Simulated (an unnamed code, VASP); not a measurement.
# Cross-check of InP between VASP and the unnamed code

Wanted: the spread between two codes on one cell, functional and k mesh. The cell is taken from a series of runs on this material, whose earlier steps may have relaxed, scaled, displaced or heated it; both programs get it as it stands.

Main program and level: unnamed code; plane waves, with VASP 6.6.1 beside it; PBE.

### 1. The structure

The cell holds 2 atoms: 1 In and 1 P. Its edges and angles: a = 4.222 Å, b = 4.222 Å, c = 24.800 Å, α = 90.0°, β = 90.0°, γ = 120.0°. Vacuum lies along c.

As a file:

```
In P
1.0
     4.22248    0.00000    0.00000
    -2.11124    3.65678    0.00000
     0.00000    0.00000   24.80000
In P
1 1
Direct
  0.33333 0.66667 0.41312
  0.66667 0.33333 0.39333
```

### 2. VASP: zone-centre phonons, PBE

Second derivatives magnify differences that forces hide, and they need a tight electronic threshold.

Lines of VASP's logs that name or quote its potential files are left out.

File INCAR:

```
SYSTEM = InP
PREC = Accurate
ENCUT = 500
EDIFF = 1E-08
NELM = 120
ISMEAR = 0
SIGMA = 0.01
LREAL = .FALSE.
ALGO = Normal
GGA = PE
NBANDS = 15
LORBIT = 11
LWAVE = .FALSE.
LCHARG = .FALSE.
ISIF = 2
IBRION = 8
LASPH = .TRUE.
GGA_COMPAT = .FALSE.
EFERMI = MIDGAP
NELMDL = -8
KPAR = 2
```

File POSCAR:

```
InP
1.0
    4.2224802749      0.0000000000      0.0000000000
   -2.1112401374      3.6567751851      0.0000000000
    0.0000000000      0.0000000000     24.8000000000
In P
1 1
Direct
    0.3333333333      0.6666666667      0.4131227579
    0.6666666666      0.3333333334      0.3933288550
```

File KPOINTS:

```
Automatic mesh
0
Gamma
9 9 1
0 0 0
```

PAW data sets: In_d and P (PBE family, release 64).

On the command line:

```console
$ mpirun -np 2 vasp_std
```

Numbers of over 12 decimals in the logs are rounded to 6 here.

Log:

```text
[banner, memory and clock lines left out]
running    2 mpi-ranks, on    1 nodes
 distrk:  each k-point on    1 cores,    2 groups
 distr:  one band on    1 cores,    1 groups

 POSCAR found type information on POSCAR InP
 POSCAR found :  2 types and       2 ions
 LDA part: xc-table for (Slater+PW92), standard interpolation
 POSCAR, INCAR and KPOINTS ok, starting setup
 FFT: planning ... GRIDC
 FFT: planning ... GRID_SOFT
 FFT: planning ... GRID
 WAVECAR not read
 entering main loop
       N       E                     dE             d eps       ncg     rms          rms(c)
DAV:   1     0.108286890314E+03    0.10829E+03   -0.62979E+03   408   0.791E+02
DAV:   2     0.281848987154E+01   -0.10547E+03   -0.10289E+03   458   0.210E+02
DAV:   3    -0.783108980733E+01   -0.10650E+02   -0.10559E+02   439   0.745E+01
DAV:   4    -0.819946938752E+01   -0.36838E+00   -0.36754E+00   493   0.181E+01
DAV:   5    -0.821370220335E+01   -0.14233E-01   -0.14231E-01   530   0.286E+00
DAV:   6    -0.821443430536E+01   -0.73210E-03   -0.73210E-03   527   0.482E-01
DAV:   7    -0.821444264408E+01   -0.83387E-05   -0.83368E-05   544   0.549E-02
DAV:   8    -0.821444291873E+01   -0.27465E-06   -0.27469E-06   566   0.890E-03    0.542E+00
DAV:   9    -0.758690014978E+01    0.62754E+00   -0.13523E+00   558   0.151E+01    0.332E+00
DAV:  10    -0.755554395195E+01    0.31356E-01   -0.40998E-01   479   0.389E+00    0.101E+00
DAV:  11    -0.754886113424E+01    0.66828E-02   -0.40544E-02   517   0.209E+00    0.576E-01
DAV:  12    -0.754599492352E+01    0.28662E-02   -0.70161E-03   507   0.644E-01    0.166E-01
DAV:  13    -0.754577661390E+01    0.21831E-03   -0.91255E-04   588   0.253E-01    0.141E-01
DAV:  14    -0.754524308881E+01    0.53353E-03   -0.59095E-04   486   0.136E-01    0.564E-02
[...]
DAV:  24    -0.754620067087E+01   -0.16681E-05   -0.20475E-08   422   0.894E-04    0.894E-04
DAV:  25    -0.754620326260E+01   -0.25917E-05   -0.10620E-07   444   0.138E-03    0.516E-04
DAV:  26    -0.754620343887E+01   -0.17628E-06   -0.25648E-09   383   0.413E-04    0.245E-04
DAV:  27    -0.754620384651E+01   -0.40764E-06   -0.10448E-08   359   0.303E-04    0.950E-05
DAV:  28    -0.754620389055E+01   -0.44038E-07   -0.31278E-10   369   0.146E-04    0.901E-05
DAV:  29    -0.754620392661E+01   -0.36066E-07   -0.31860E-10   341   0.910E-05    0.342E-05
DAV:  30    -0.754620395708E+01   -0.30463E-07   -0.56849E-10   327   0.647E-05    0.155E-05
DAV:  31    -0.754620396277E+01   -0.56948E-08    0.13224E-10   383   0.392E-05
   1 F= -.75462040E+01 E0= -.75462040E+01  d E =0.000000E+00
 Linear response reoptimize wavefunctions to high precision
DAV:   1    -0.754620396548E+01   -0.27107E-08    0.12361E-10   313   0.354E-05
DAV:   2    -0.754620396557E+01   -0.88221E-10    0.17684E-10   418   0.119E-05
 Linear response DOF=           4
 Linear response progress:
  Degree of freedom:   1/  4
       N       E                     dE             d eps       ncg     rms          rms(c)
RMM:   1    -0.233363942139E+00   -0.23336E+00   -0.12450E-01  1653   0.474E+00
RMM:   2    -0.235503220200E+00   -0.21393E-02   -0.15194E-02  2124   0.111E+00    0.112E-01
RMM:   3    -0.235475758386E+00    0.27462E-04   -0.18706E-03  2295   0.346E-01    0.621E-02
RMM:   4    -0.235291089255E+00    0.18467E-03   -0.20336E-04  2402   0.124E-01    0.348E-02
RMM:   5    -0.235247169450E+00    0.43920E-04   -0.46507E-05  2342   0.465E-02    0.641E-03
RMM:   6    -0.235244854613E+00    0.23148E-05   -0.77239E-06  2627   0.195E-02    0.211E-03
RMM:   7    -0.235251193648E+00   -0.63390E-05   -0.97010E-07  2567   0.660E-03    0.119E-03
RMM:   8    -0.235252111236E+00   -0.91759E-06   -0.11250E-07  2559   0.285E-03    0.397E-04
RMM:   9    -0.235250693237E+00    0.14180E-05    0.18122E-07  2710   0.141E-03    0.317E-04
RMM:  10    -0.235249967239E+00    0.72600E-06   -0.94040E-08  2426   0.810E-04    0.113E-04
RMM:  11    -0.235250097224E+00   -0.12998E-06    0.34681E-08  2511   0.520E-04    0.130E-04
RMM:  12    -0.235250084208E+00    0.13016E-07    0.35675E-08  2825   0.326E-04    0.129E-04
RMM:  13    -0.235250054512E+00    0.29696E-07    0.39188E-08  2570   0.224E-04    0.108E-04
RMM:  14    -0.235250035974E+00    0.18538E-07    0.16512E-08  2552   0.168E-04    0.951E-05
RMM:  15    -0.235250024427E+00    0.11546E-07    0.12048E-09  2534   0.142E-04    0.846E-05
RMM:  16    -0.235249999107E+00    0.25320E-07   -0.36300E-09  2446   0.127E-04    0.626E-05
RMM:  17    -0.235249928188E+00    0.70919E-07   -0.18510E-08  2420   0.122E-04    0.264E-05
RMM:  18    -0.235249942381E+00   -0.14193E-07   -0.18196E-08  2548   0.113E-04    0.204E-05
RMM:  19    -0.235249941533E+00    0.84773E-09   -0.18054E-08  2557   0.109E-04    0.212E-05
 first order change of Fermi-energy  -0.14019E-03
 force on displaced ion       1 direction 1 :  -9.882   0.001   0.000
 Linear response progress:
  Degree of freedom:   2/  4
       N       E                     dE             d eps       ncg     rms          rms(c)
RMM:   1    -0.245880751768E+00   -0.24588E+00   -0.38977E-02   474   0.566E+00
RMM:   2    -0.250175473550E+00   -0.42947E-02   -0.15931E-02   622   0.102E+00    0.892E-02
RMM:   3    -0.250103237795E+00    0.72236E-04   -0.14489E-03   659   0.307E-01    0.365E-02
RMM:   4    -0.249933655416E+00    0.16958E-03   -0.12343E-04   723   0.984E-02    0.244E-02
RMM:   5    -0.249840046944E+00    0.93608E-04   -0.16537E-05   687   0.346E-02    0.493E-03
RMM:   6    -0.249821493077E+00    0.18554E-04   -0.31636E-06   749   0.145E-02    0.247E-03
RMM:   7    -0.249829543955E+00   -0.80509E-05   -0.52933E-07   694   0.564E-03    0.168E-03
RMM:   8    -0.249842033113E+00   -0.12489E-04   -0.54677E-07   702   0.362E-03    0.601E-04
RMM:   9    -0.249843879345E+00   -0.18462E-05   -0.12393E-07   742   0.163E-03    0.446E-04
RMM:  10    -0.249849734692E+00   -0.58553E-05   -0.27598E-07   670   0.161E-03    0.203E-04
RMM:  11    -0.249851672435E+00   -0.19377E-05   -0.13679E-07   741   0.100E-03    0.166E-04
RMM:  12    -0.249851730070E+00   -0.57635E-07   -0.56463E-08   703   0.659E-04    0.100E-04
RMM:  13    -0.249851644445E+00    0.85625E-07   -0.52206E-08   752   0.519E-04    0.681E-05
RMM:  14    -0.249851516282E+00    0.12816E-06   -0.26934E-08   757   0.334E-04    0.511E-05
RMM:  15    -0.249851450155E+00    0.66127E-07   -0.16719E-08   771   0.231E-04    0.301E-05
RMM:  16    -0.249851493332E+00   -0.43177E-07   -0.11408E-08   756   0.155E-04    0.398E-05
RMM:  17    -0.249851513773E+00   -0.20441E-07   -0.11082E-08   760   0.105E-04    0.449E-05
RMM:  18    -0.249851514789E+00   -0.10157E-08   -0.95274E-09   738   0.677E-05    0.396E-05
 first order change of Fermi-energy   0.66392E+00
 force on displaced ion       1 direction 3 :   0.000  -0.000  -1.560
 Linear response progress:
  Degree of freedom:   3/  4
       N       E                     dE             d eps       ncg     rms          rms(c)
RMM:   1    -0.508593703021E-01   -0.50859E-01    0.37696E-02  2664   0.191E+00
RMM:   2    -0.477510864493E-01    0.31083E-02    0.28093E-03  2240   0.732E-01    0.163E-01
RMM:   3    -0.488802857975E-01   -0.11292E-02   -0.17195E-03  2223   0.268E-01    0.696E-02
RMM:   4    -0.491870725079E-01   -0.30679E-03   -0.22596E-04  2270   0.105E-01    0.217E-02
RMM:   5    -0.492404762589E-01   -0.53404E-04   -0.17156E-05  2469   0.339E-02    0.120E-02
RMM:   6    -0.492393672937E-01    0.11090E-05   -0.63179E-06  2347   0.149E-02    0.437E-03
RMM:   7    -0.492504064164E-01   -0.11039E-04   -0.10823E-06  2316   0.633E-03    0.156E-03
RMM:   8    -0.492607160899E-01   -0.10310E-04   -0.63091E-07  2524   0.330E-03    0.100E-03
RMM:   9    -0.492618080653E-01   -0.10920E-05   -0.11867E-06  2601   0.156E-03    0.472E-04
RMM:  10    -0.492615516211E-01    0.25644E-06    0.13538E-06  2547   0.600E-04    0.256E-04
RMM:  11    -0.492614505942E-01    0.10103E-06   -0.13006E-07  2626   0.304E-04    0.732E-05
RMM:  12    -0.492614679470E-01   -0.17353E-07   -0.38896E-07  2783   0.138E-04    0.689E-05
RMM:  13    -0.492614604816E-01    0.74654E-08    0.74685E-09  2684   0.731E-05    0.824E-05
 first order change of Fermi-energy   0.19179E-03
 force on displaced ion       2 direction 1 :  -9.844   0.001   0.001
 Linear response progress:
  Degree of freedom:   4/  4
       N       E                     dE             d eps       ncg     rms          rms(c)
RMM:   1    -0.633440899482E-01   -0.63344E-01    0.47186E-02   749   0.140E+00
RMM:   2    -0.634145798541E-01   -0.70490E-04   -0.24394E-04   677   0.401E-01    0.718E-02
RMM:   3    -0.636720055195E-01   -0.25743E-03   -0.80206E-04   701   0.152E-01    0.383E-02
RMM:   4    -0.637265408930E-01   -0.54535E-04   -0.41207E-05   740   0.447E-02    0.280E-02
RMM:   5    -0.637496749722E-01   -0.23134E-04   -0.21357E-05   694   0.257E-02    0.766E-03
RMM:   6    -0.637456877723E-01    0.39872E-05   -0.22219E-06   727   0.106E-02    0.270E-03
RMM:   7    -0.637411164693E-01    0.45713E-05   -0.65450E-07   724   0.474E-03    0.162E-03
RMM:   8    -0.637397881415E-01    0.13283E-05    0.17196E-07   697   0.232E-03    0.843E-04
RMM:   9    -0.637387738960E-01    0.10142E-05   -0.31635E-07   684   0.178E-03    0.364E-04
RMM:  10    -0.637380368954E-01    0.73700E-06   -0.48538E-07   683   0.984E-04    0.363E-04
RMM:  11    -0.637371998401E-01    0.83706E-06   -0.15674E-07   661   0.666E-04    0.158E-04
RMM:  12    -0.637371764728E-01    0.23367E-07   -0.95433E-07   739   0.536E-04    0.915E-05
RMM:  13    -0.637375123714E-01   -0.33590E-06    0.14565E-06   707   0.367E-04    0.351E-05
RMM:  14    -0.637374808511E-01    0.31520E-07    0.12598E-06   775   0.227E-04    0.382E-05
RMM:  15    -0.637374797547E-01    0.10963E-08    0.86901E-08   716   0.175E-04    0.631E-05
 first order change of Fermi-energy  -0.66339E+00
 force on displaced ion       2 direction 3 :   0.000  -0.000  -1.527
 Linear response finished
```

Parts of OUTCAR (step 2):

```text
ion  position               nearest neighbor table
   1  0.333  0.667  0.413-   2 2.49   2 2.49   2 2.49
   2  0.667  0.333  0.393-   1 2.49   1 2.49   1 2.49

  LATTYP: Found a hexagonal cell.
 ALAT       =     4.2224802749
 C/A-ratio  =     5.8733252462

 Subroutine GETGRP returns: Found  6 space group operations
 (whereof  6 operations were pure point group operations)

The static configuration has the point symmetry C_3v.

 Found     12 irreducible k-points:

   k-points           NKPTS =     12   k-points in BZ     NKDIM =     12   number of bands    NBANDS=     15

   dimension x,y,z NGX =    32 NGY =   32 NGZ =  192
   dimension x,y,z NGXF=    64 NGYF=   64 NGZF=  384

   ENCUT  =  500.0 eV  36.75 Ry    6.06 a.u.   7.70  7.70 45.22*2*pi/ulx,y,z

   NELECT =      18.0000    total number of electrons

 k-points in reciprocal lattice and weights: Automatic mesh
   0.00000000  0.00000000  0.00000000       0.012
   0.11111111  0.00000000  0.00000000       0.074
   0.22222222  0.00000000  0.00000000       0.074
   0.33333333  0.00000000  0.00000000       0.074
   0.44444444  0.00000000  0.00000000       0.074
   0.11111111  0.11111111  0.00000000       0.074
   0.22222222  0.11111111  0.00000000       0.148
   0.33333333  0.11111111  0.00000000       0.148
   0.44444444  0.11111111  0.00000000       0.074
   0.22222222  0.22222222  0.00000000       0.074
   0.33333333  0.22222222  0.00000000       0.148
   0.33333333  0.33333333  0.00000000       0.025

 average (electrostatic) potential at core
       1-104.5247       2 -91.3387

  Total       -0.0374622     -0.0374622     -0.0137463     -0.0000000      0.0000000      0.0000000
  in kB       -0.1567423     -0.1567423     -0.0575146     -0.0000000      0.0000000      0.0000000
  external PRESSURE =      -0.1236664 kB  Pullay stress =       0.0000000 kB

  energy-cutoff  :      500.00
  volume of cell :      382.93
      direct lattice vectors                 reciprocal lattice vectors
     4.222480275  0.000000000  0.000000000     0.236827631  0.136732496  0.000000000
    -2.111240137  3.656775185  0.000000000     0.000000000  0.273464993  0.000000000
     0.000000000  0.000000000 24.800000000     0.000000000  0.000000000  0.040322581

 POSITION                                       TOTAL-FORCE (eV/Angst)
 -----------------------------------------------------------------------------------
     -0.00000      2.43785     10.24544         0.000000     -0.000000      0.004310
      2.11124      1.21893      9.75456        -0.000000      0.000000     -0.004310
 -----------------------------------------------------------------------------------
    total drift:                               -0.000000      0.000000     -0.000752

 Eigenvectors and eigenvalues of the dynamical matrix
 ----------------------------------------------------

   1 f  =    9.935396 THz    62.425936 2PiTHz  331.409145 cm-1    41.089479 meV
             X         Y         Z           dx          dy          dz
     -0.000000  2.437850 10.245444     0.160956    0.432646   -0.000000
      2.111240  1.218925  9.754556    -0.309307   -0.831408   -0.000000

   2 f  =    9.935396 THz    62.425936 2PiTHz  331.409145 cm-1    41.089479 meV
             X         Y         Z           dx          dy          dz
     -0.000000  2.437850 10.245444    -0.432646    0.160956   -0.000000
      2.111240  1.218925  9.754556     0.831408   -0.309307   -0.000000

   3 f  =    3.920545 THz    24.633510 2PiTHz  130.775299 cm-1    16.214063 meV
             X         Y         Z           dx          dy          dz
     -0.000000  2.437850 10.245444     0.000000    0.000000   -0.464877
      2.111240  1.218925  9.754556     0.000000    0.000000    0.885375

   4 f/i=    0.007754 THz     0.048722 2PiTHz    0.258657 cm-1     0.032069 meV
             X         Y         Z           dx          dy          dz
     -0.000000  2.437850 10.245444     0.223327    0.858508   -0.000000
      2.111240  1.218925  9.754556     0.116214    0.446748   -0.000000

   5 f/i=    0.007754 THz     0.048722 2PiTHz    0.258657 cm-1     0.032069 meV
             X         Y         Z           dx          dy          dz
     -0.000000  2.437850 10.245444    -0.858508    0.223327   -0.000000
      2.111240  1.218925  9.754556    -0.446748    0.116214   -0.000000

   6 f/i=    0.017485 THz     0.109860 2PiTHz    0.583230 cm-1     0.072311 meV
             X         Y         Z           dx          dy          dz
     -0.000000  2.437850 10.245444     0.000000   -0.000000   -0.885375
      2.111240  1.218925  9.754556     0.000000   -0.000000   -0.464877

 ELASTIC MODULI CONTR FROM IONIC RELAXATION (kBar)
 Direction    XX          YY          ZZ          XY          YZ          ZX
 --------------------------------------------------------------------------------
 XX         -51.8553     14.4932     -5.3206     -0.0000    -15.3841     -0.0000
 YY          14.4932    -51.8553     -5.3206     -0.0000     15.3841      0.0000
 ZZ          -5.3206     -5.3206     -1.5154     -0.0000      0.0000     -0.0000
 XY          -0.0000     -0.0000     -0.0000    -33.1743      0.0000    -19.2533
 YZ         -15.3841     15.3841      0.0000      0.0000     -7.1342     -0.0000
 ZX          -0.0000      0.0000     -0.0000    -19.2533     -0.0000    -11.1739
 --------------------------------------------------------------------------------
```

(Continued in part 2 of 2.)

[Lines on the potential files, build, host, timing and source positions are cut from VASP's logs without a mark.]

[Logs are printed without paths, hosts, clocks, repeated set-up lines and the standing remarks that a program may print on its own settings, such as how far it seeks lower states.]

[Hosts, paths, dates, database ids (printed as entryN), source tags and the programs' standing remarks are cut or masked in the printed files.]

[VASP runs that did not converge can be left out without a line of their own.]
